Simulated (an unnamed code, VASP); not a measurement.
# Cross-check of TiC (TiC strained to the junction's net) between VASP and the unnamed code

One calculation is typed for both programs; each brings its own data sets. How far apart do they land? The cell is generated by rule, not measured, and may not be a known phase. The structure shown is the end of the unnamed-code relaxation below.

Calculated with the unnamed code; plane waves, with VASP 6.6.1 beside it; PBE.

The structure was built from a prototype and need not be the compound's stable phase.

### Step 1. The structure

It takes space group I4/mmm (No. 139, tetragonal). Conventional cell: a = 3.183 Å, b = 3.183 Å, c = 4.260 Å, α = 90.00°, β = 90.00°, γ = 90.00°. C has 6 Ti at 2.13 to 2.25 Å nearest. Nearest to Ti lie 6 C at 2.13 to 2.25 Å. Farther neighbours are not listed.

### Step 2. The unnamed code: relaxation, PBE

The unnamed code runs on its default PAW (the set named soft_2) files.

This run makes the geometry at which the two programs are then compared.

Input file input.yaml:

```yaml
crystal:
  lattice:
    - [3.183, 0.0, 0.0]
    - [0.0, 3.183, 0.0]
    - [0.0, 0.0, 4.2099907617]
  atoms:
    - { symbol: C, position: [0.0, 0.0, 0.0] }
    - { symbol: Ti, position: [0.5, 0.5, 0.0] }
    - { symbol: C, position: [0.5, 0.5, 0.5] }
    - { symbol: Ti, position: [0.0, 0.0, 0.5] }
kpoints:
  mp_grid: { grid: [10, 10, 7] }
scf:
  occupations: { method: fermi_dirac, width: 0.1 }
  max_iter: 150
hamiltonian:
  xc: pbe
relax:
  f_tol: 0.01
  max_steps: 40
  cell: { fix: [a, b, angles] }
```

On the command line:

```
$ dft run input.yaml --threads 4 --pin off --max-ram 10240MiB --backend cpu --events-out ev --progress --plain --runs-dir out
```

Numbers of over 12 decimals in the logs are rounded to 6 here.

What it wrote:

```text
Engine: dft, aarch64-unknown-linux-gnu
Pseudopotentials: kind: paw
Pseudopotential: C, paw, valence charge 4, recommended cutoff 420 eV (normal), C.paw
Pseudopotential: Ti, paw, valence charge 12, recommended cutoff 420 eV (normal), Ti.paw
Functional definition: PBE
  parameter kappa = 0.804
  parameter beta = 0.066725
  exchange = pbe_x(kappa = kappa, mu = beta*pi^2/3)
  correlation = pbe_c(beta = beta)
Crystal: 4 atoms, lattice volume = 42.653 Å³
Basis set: ecut = 420 eV, 839 PW (Γ), exchange–correlation on 48×48×60 points (8 copies of the dense FFT grid, shifted against one another)
Bands: 20, of which v1, the nominal top of the filled ones, is band 16 counted from 1 (15 counted from 0)
Symmetry: 32 space group operations
Space group: I4/mmm (ITA 139), of the structure as read, at distance tolerance 3.5e-5 Å
k-points: 84 of 700
Non-local potential: C, projectors of the file, l = 0: 2, l = 1: 2, l = 2: 1
Non-local potential: Ti, projectors of the file, l = 0: 3, l = 1: 2, l = 2: 3, l = 3: 1
PAW form: soft (Blöchl's): semilocal exchange-correlation on the pseudo side does not see the compensation charge
PAW one-centre angular grid: C, 110 points (default); XC on 64 Gauss nodes
PAW one-centre angular grid: Ti, 590 points (default); XC on 64 Gauss nodes
Initial density: superposition of atomic densities (neutral atoms: chi_scale 0, normalization atom), corrected by the library's trained network
Initial wavefunctions: pseudopotential atomic-orbital guess
Functional: x = pbe(κ = 0.804, μ = 0.219515), c = pbe(β = 0.066725)
SCF iter   1: F=—  HF=-5504.352930 eV  |F-HF|=—  |Δ(HF+E_count)|=         —  Δρ=3.46e-3  dr2=3.40e-3  ethr=1.77e-3  ⟨swp⟩=4.5  Hψ=6291  notcnv=0
preconditioner: auto → Kerker (q_TF=auto, 2.601 Å⁻¹)  [metal: Δε(μ)=0.030 eV  Ē_g=6.523 eV  σ=0.100 eV  W_gap=0.08  n_scr=14 (ndim 8)  ℏωp=22.7 eV  f_vac=0.000  D(μ)=0.62/eV (n_scr^D=2)]
SCF iter   2: F=—  HF=-5504.352385 eV  |F-HF|=—  |Δ(HF+E_count)|=   5.45e-4  Δρ=1.68e-3  dr2=5.58e-4  ethr=1.06e-5  ⟨swp⟩=1.9  Hψ=2603  notcnv=0
SCF iter   3: F=—  HF=-5504.352417 eV  |F-HF|=—  |Δ(HF+E_count)|=   3.20e-5  Δρ=4.98e-4  dr2=6.45e-5  ethr=1.74e-6  ⟨swp⟩=1.6  Hψ=1871  notcnv=0
SCF iter   4: F=—  HF=-5504.352364 eV  |F-HF|=—  |Δ(HF+E_count)|=   5.29e-5  Δρ=8.71e-5  dr2=2.29e-6  ethr=2.02e-7  ⟨swp⟩=2.3  Hψ=2300  notcnv=0
iter 5 did not close the SCF: its close was put off for the readings that it lacked (scf_convergence_deferred on its scf_iter line)
SCF iter   5: F=-5504.352364 eV  HF=-5504.352364 eV  |F-HF|=1.58e-8  |Δ(HF+E_count)|=   5.60e-7  Δρ=1.46e-5  dr2=5.38e-8  ethr=7.15e-9  ⟨swp⟩=2.4  Hψ=2175  notcnv=0
SCF iter   6: F=-5504.352364 eV  HF=-5504.352364 eV  |F-HF|=6.45e-10  |Δ(HF+E_count)|=   2.89e-8  Δρ=2.33e-6  dr2=1.02e-9  ethr=1.68e-10  ⟨swp⟩=2.0  Hψ=5087  notcnv=0
SCF 1 converged in 6 iterations: F = -5504.352364 eV  dr2 = 1.02e-9
  greatest PAW one-centre occupation: 0.999 electrons in one spin orbital (limit 2), on the Ti atom at site 3 (counted from 0), in its partial waves of l = 0
relax step   1: F+E_penalty+E_count = -5504.35236422 eV  Δ(F+E_penalty+E_count) = +0.000e0 eV  max|allowed force component| = 1.297e-29 eV/Å  Δτ_max = 0.0000 Å  P = -8.836 GPa  Ω = 42.653 Å³  fix = [a, b, alpha, beta, gamma]  reactions: a -16.732, b -16.732 GPa  (6 SCF iters, dr2 threshold 1.00e-7 eV, accepted)
[...]
relax step   2: F+E_penalty+E_count = -5504.36113778 eV  Δ(F+E_penalty+E_count) = -8.774e-3 eV  max|allowed force component| = 6.616e-30 eV/Å  Δτ_max = 0.0000 Å  P = -10.769 GPa  Ω = 42.968 Å³  energy of the carried Pulay correction = -5.111e-4 eV  fix = [a, b, alpha, beta, gamma]  reactions: a -17.440, b -17.440 GPa  (6 SCF iters, dr2 threshold 4.00e-7 eV, accepted)
[...]
relax step   3: F+E_penalty+E_count = -5504.36239441 eV  Δ(F+E_penalty+E_count) = -1.257e-3 eV  max|allowed force component| = 4.884e-30 eV/Å  Δτ_max = 0.0000 Å  P = -11.848 GPa  Ω = 43.152 Å³  energy of the carried Pulay correction = -8.093e-4 eV  fix = [a, b, alpha, beta, gamma]  reactions: a -17.847, b -17.847 GPa  (6 SCF iters, dr2 threshold 4.00e-7 eV, accepted)
[...]
relax step   4: F+E_penalty+E_count = -5504.36238137 eV  Δ(F+E_penalty+E_count) = +1.304e-5 eV  max|allowed force component| = 6.015e-30 eV/Å  Δτ_max = 0.0000 Å  P = -11.914 GPa  Ω = 43.163 Å³  energy of the carried Pulay correction = -8.279e-4 eV  fix = [a, b, alpha, beta, gamma]  reactions: a -17.873, b -17.873 GPa  (6 SCF iters, dr2 threshold 5.71e-8 eV, accepted)
[...]
relax step   5: F+E_penalty+E_count = -5504.36325140 eV  Δ(F+E_penalty+E_count) = -8.700e-4 eV  max|allowed force component| = 7.691e-30 eV/Å  Δτ_max = 0.0000 Å  P = -11.892 GPa  Ω = 43.163 Å³  fix = [a, b, alpha, beta, gamma]  reactions: a -17.859, b -17.859 GPa  stress off target by 4.19e-2 GPa on what of the cell is left free  SCF on the basis re-selected at this cell (its energy is not comparable with the rows above)  (6 SCF iters)
basis re-selected at this cell: Δ(F+E_penalty+E_count) = -8.700e-4 eV, ΔP = +0.022 GPa vs the last step (what re-selecting the basis moved, of the pressure what is left beyond the Pulay correction that the steps carried, after the strain that the cell walked since its last selection, with what the two solves' SCF thresholds leave and, on support functions, any second-order correction that the steps lacked; it is no m [...]
SCF converged after 6 iterations
Free energy (F): -5504.363251 eV
Harris-Foulkes:  -5504.363251 eV  (|F-HF|=9.09e-13)
Internal energy: -5504.342721 eV  (E = F + TS)
E sigma→0 (E₀):  -5504.352986 eV
Entropy (-TS):   -0.020530 eV (-5.133 meV/atom)
Fermi energy:    13.688420 eV
--- Per-component energies (eV) ---
  E_band       = -254.567083
  E_kinetic    = 717.973697
  E_local      = -1627.249710  (includes V_loc(G=0)·N_el)
  E_nonlocal   = 63.617961
  E_hartree    = 652.986508
  E_xc         = -292.785572
  E_vxc        = -365.431924  (∫ρ·V_xc dr)
  E_paw        = -2289.780390  (= ΣΔE_a)
  E_vpaw       = -349.450399  (= ΣTr[D̂ρ^β])
  E_aug_tail   = 0.000279  (compensation charges beyond the density's cutoff)
  E_ewald      = -2729.105494
  E_smearing   = -0.020530  (= −TS)
  E_closure    = 0.000000  (closes the sum)
  Σ components = -5504.363251   (vs F -5504.363251, Δ=0.00e0)
--- Forces (eV/Å), atoms counted from 1 ---
  atom   1  C      0.00000000     0.00000000     0.00000000
  atom   2  Ti     0.00000000     0.00000000     0.00000000
  atom   3  C      0.00000000     0.00000000     0.00000000
  atom   4  Ti     0.00000000     0.00000000    -0.00000000
  max |Σ_I F_I| component: 1.89e-29 eV/Å
--- Stress (GPa, compression-positive) ---
      -17.859248      -0.000000       0.000000
       -0.000000     -17.859248       0.000000
        0.000000       0.000000       0.041935
  P = ⅓ Tr σ = -11.8922 GPa (-118.922 kbar)
--- Relaxed structure (4 steps of the walk, 4 accepted, 1 SCFs on fresh bases) ---
  F+E_penalty+E_count = -5504.36325140 eV   max|allowed force component| = 7.691e-30 eV/Å   (the final SCF, on the basis selected at the relaxed cell)
  cell:  # Å, volume = 43.1632 Å³
    - [3.183, 0, 0.0]
    - [0, 3.183, 0.0]
    - [0.0, 0.0, 4.260305]
  atoms:
    - { symbol: C, position: [0, 0, 0.0] }
    - { symbol: Ti, position: [0.5, 0.5, 0.0] }
    - { symbol: C, position: [0.5, 0.5, 0.5] }
    - { symbol: Ti, position: [0, 0, 0.5] }
```

Wall time 5.2 s (4 threads of Arm Neoverse V1, shared host); peak memory 0.39 GiB.

In the SCF lines HF is the Harris–Foulkes energy and dr2 the Hartree energy of the density residual, in eV; the loop may stop once dr2 is under the threshold and the program's other checks hold. Hψ counts applications of the Hamiltonian.

### Step 3. VASP: single point, PBE

The same cell, functional, mesh and smearing now go to VASP, with its own data sets.

Lines of VASP's logs that name or quote its potential files are left out.

Input file INCAR:

```
SYSTEM = TiC
PREC = Accurate
ENCUT = 600
EDIFF = 1E-06
NELM = 120
ISMEAR = -1
SIGMA = 0.1
LREAL = .FALSE.
ALGO = Normal
GGA = PE
NBANDS = 22
LASPH = .TRUE.
LORBIT = 11
LWAVE = .FALSE.
LCHARG = .FALSE.
ISIF = 2
GGA_COMPAT = .FALSE.
```

Input file POSCAR:

```
TiC
1.0
    3.1830000000      0.0000000000      0.0000000000
    0.0000000000      3.1830000000      0.0000000000
    0.0000000000      0.0000000000      4.2603054451
C Ti
2 2
Direct
    0.0000000000      0.0000000000      0.0000000000
    0.5000000000      0.5000000000      0.5000000000
    0.5000000000      0.5000000000      0.0000000000
    0.0000000000      0.0000000000      0.5000000000
```

Input file KPOINTS:

```
Automatic mesh
0
Gamma
10 10 7
0 0 0
```

The projector-augmented-wave data sets are C and Ti_sv (PBE family, release 64).

On the command line:

```
$ mpirun -np 1 vasp_std
```

What it wrote:

```text
[banner, memory and clock lines left out]
running    1 mpi-ranks, on    1 nodes
 distrk:  each k-point on    1 cores,    1 groups
 distr:  one band on    1 cores,    1 groups

 POSCAR found type information on POSCAR C Ti
 POSCAR found :  2 types and       4 ions
 LDA part: xc-table for (Slater+PW92), standard interpolation
 POSCAR, INCAR and KPOINTS ok, starting setup
 FFT: planning ... GRIDC
 FFT: planning ... GRID_SOFT
 FFT: planning ... GRID
 WAVECAR not read
 entering main loop
       N       E                     dE             d eps       ncg     rms          rms(c)
DAV:   1     0.372173748354E+03    0.37217E+03   -0.18032E+04  3696   0.196E+03
DAV:   2     0.449538311243E+01   -0.36768E+03   -0.35344E+03  3738   0.526E+02
DAV:   3    -0.458891421215E+02   -0.50385E+02   -0.48672E+02  6622   0.157E+02
DAV:   4    -0.486187173948E+02   -0.27296E+01   -0.27246E+01  4918   0.374E+01
DAV:   5    -0.487641565567E+02   -0.14544E+00   -0.14542E+00  5458   0.697E+00    0.246E+01
DAV:   6    -0.386875608084E+02    0.10077E+02   -0.88622E+01  4676   0.763E+01    0.101E+01
DAV:   7    -0.373175349066E+02    0.13700E+01   -0.15878E+01  4742   0.318E+01    0.607E+00
DAV:   8    -0.372690610916E+02    0.48474E-01   -0.53547E-01  4386   0.560E+00    0.417E+00
DAV:   9    -0.372609948165E+02    0.80663E-02   -0.66140E-01  5242   0.676E+00    0.134E+00
DAV:  10    -0.372540300749E+02    0.69647E-02   -0.34480E-01  4822   0.476E+00    0.665E-01
DAV:  11    -0.372443672108E+02    0.96629E-02   -0.93057E-02  4904   0.198E+00    0.260E-01
DAV:  12    -0.372434200554E+02    0.94716E-03   -0.76138E-03  4908   0.683E-01    0.282E-02
DAV:  13    -0.372434273376E+02   -0.72822E-05   -0.37790E-04  4976   0.145E-01    0.377E-02
DAV:  14    -0.372434043479E+02    0.22990E-04   -0.11214E-04  4976   0.891E-02    0.531E-03
DAV:  15    -0.372434043285E+02    0.19343E-07   -0.36297E-06  3712   0.158E-02
   1 F= -.37243404E+02 E0= -.37233113E+02  d E =-.205818E-01
```

OUTCAR, selected parts (step 3):

```text
ion  position               nearest neighbor table
   1  0.000  0.000  0.000-   4 2.13   4 2.13   3 2.25   3 2.25   3 2.25   3 2.25
   2  0.500  0.500  0.500-   3 2.13   3 2.13   4 2.25   4 2.25   4 2.25   4 2.25
   3  0.500  0.500  0.000-   2 2.13   2 2.13   1 2.25   1 2.25   1 2.25   1 2.25
   4  0.000  0.000  0.500-   1 2.13   1 2.13   2 2.25   2 2.25   2 2.25   2 2.25

  LATTYP: Found a simple tetragonal cell.
 ALAT       =     3.1830000000
 C/A-ratio  =     1.3384559991

 Subroutine GETGRP returns: Found 16 space group operations
 (whereof 16 operations were pure point group operations)

The static configuration has the point symmetry D_4h.

 Found     84 irreducible k-points:

   k-points           NKPTS =     84   k-points in BZ     NKDIM =     84   number of bands    NBANDS=     22

   dimension x,y,z NGX =    28 NGY =   28 NGZ =   36
   dimension x,y,z NGXF=    56 NGYF=   56 NGZF=   72

   ENCUT  =  600.0 eV  44.10 Ry    6.64 a.u.   6.36  6.36  8.51*2*pi/ulx,y,z

   NELECT =      32.0000    total number of electrons

 k-points in reciprocal lattice and weights: Automatic mesh
   0.00000000  0.00000000  0.00000000       0.001
   0.10000000  0.00000000  0.00000000       0.006
   0.20000000  0.00000000  0.00000000       0.006
   0.30000000  0.00000000  0.00000000       0.006
   0.40000000  0.00000000  0.00000000       0.006
   0.50000000  0.00000000  0.00000000       0.003
   0.10000000  0.10000000  0.00000000       0.006
   0.20000000  0.10000000  0.00000000       0.011
   0.30000000  0.10000000  0.00000000       0.011
[...]
0.50000000  0.40000000  0.42857143       0.011
   0.50000000  0.50000000  0.42857143       0.003

 average (electrostatic) potential at core
       1 -45.1752       2 -45.1752       3 -72.0788       4 -72.0788

 E-fermi :   8.7201

 k-point     1 :       0.0000    0.0000    0.0000
  band No.  band energies     occupation
    ...
     10      -1.1057      2.00000
     11       5.7287      2.00000
     12       7.2151      2.00000
     13       8.3817      1.93440
     14       8.3817      1.93440
     15       9.2796      0.00741
     16       9.2796      0.00741
     17       9.6365      0.00021
     18      10.1153      0.00000
     19      10.2639      0.00000
    ...

 k-point     2 :       0.1000    0.0000    0.0000
  band No.  band energies     occupation
    ...
     10      -1.0332      2.00000
     11       5.7397      2.00000
     12       6.7285      2.00000
     13       8.0152      1.99827
     14       8.7711      0.75071
     15       8.8983      0.28825
     16       8.9029      0.27702
     17       8.9369      0.20547
     18       9.3450      0.00386
     19      10.0506      0.00000
    ...

 k-point     3 :       0.2000    0.0000    0.0000
  band No.  band energies     occupation
    ...
     12       5.8388      2.00000
     13       7.3553      2.00000
     14       7.6280      1.99996
     15       7.8973      1.99947
     16       8.2198      1.98666
     17       9.4936      0.00087
     18       9.5354      0.00058
     19      10.3834      0.00000
     20      11.2174      0.00000
     21      11.7220      0.00000
    ...

  Total       -4.8014164     -4.8014164      0.0666115      0.0000000     -0.0000000      0.0000000
  in kB     -178.2238987   -178.2238987      2.4725543      0.0000000     -0.0000000      0.0000000
  external PRESSURE =    -117.9917477 kB  Pullay stress =       0.0000000 kB

  energy-cutoff  :      600.00
  volume of cell :       43.16
      direct lattice vectors                 reciprocal lattice vectors
     3.183000000  0.000000000  0.000000000     0.314169023  0.000000000  0.000000000
     0.000000000  3.183000000  0.000000000     0.000000000  0.314169023  0.000000000
     0.000000000  0.000000000  4.260305445     0.000000000  0.000000000  0.234724954

 POSITION                                       TOTAL-FORCE (eV/Angst)
 -----------------------------------------------------------------------------------
      0.00000      0.00000      0.00000        -0.000000     -0.000000     -0.000000
      1.59150      1.59150      2.13015        -0.000000     -0.000000     -0.000000
      1.59150      1.59150      0.00000         0.000000      0.000000     -0.000000
      0.00000      0.00000      2.13015        -0.000000     -0.000000      0.000000
 -----------------------------------------------------------------------------------
    total drift:                                0.000000      0.000000      0.000000

  FREE ENERGIE OF THE ION-ELECTRON SYSTEM (eV)
  ---------------------------------------------------
  free  energy   TOTEN  =       -37.2434043285 eV

  energy  without entropy=      -37.2228225182  energy(sigma->0) =      -37.23311342

 total charge
# of ion       s       p       d       tot
------------------------------------------
    1        0.889   1.472   0.000   2.361
    2        0.889   1.472   0.000   2.361
    3        2.187   6.218   1.894  10.299
    4        2.187   6.218   1.894  10.299
--------------------------------------------------
tot          6.153  15.381   3.787  25.321

[... 3 further parts left out ...]
```

The run ends at a pressure of -11.80 GPa.

### Step 4. Comparison

Known differences besides the potentials themselves: the cutoff is 420 eV in the unnamed code and 600 eV in VASP; the unnamed code's pressure holds a Pulay correction, VASP's none. Total energies have different zeros and are not compared.

Both answers:

```tsv
quantity	unnamed code	VASP	difference
pressure (GPa)	-11.89	-11.80	-0.09
```

### Step 5. What came out

```yaml
difference_in_pressure_single_point_pbe: -0.093 GPa
```

**Reading.** The difference in pressure is -0.093 GPa (single point, PBE), within the 1 GPa picked in this series as the mark of a large difference. Such differences can come from data sets, numerical settings and the points named under the comparisons, not from the functional's error against experiment.

[Lines on the potential files, build, host, timing and source positions are cut from VASP's logs without a mark.]

[Logs are printed without paths, hosts, clocks, repeated set-up lines and the standing remarks that a program may print on its own settings, such as how far it seeks lower states.]

[Hosts, paths, dates, database ids (printed as entryN), source tags and the programs' standing remarks are cut or masked in the printed files.]

[VASP runs that did not converge can be left out without a line of their own.]
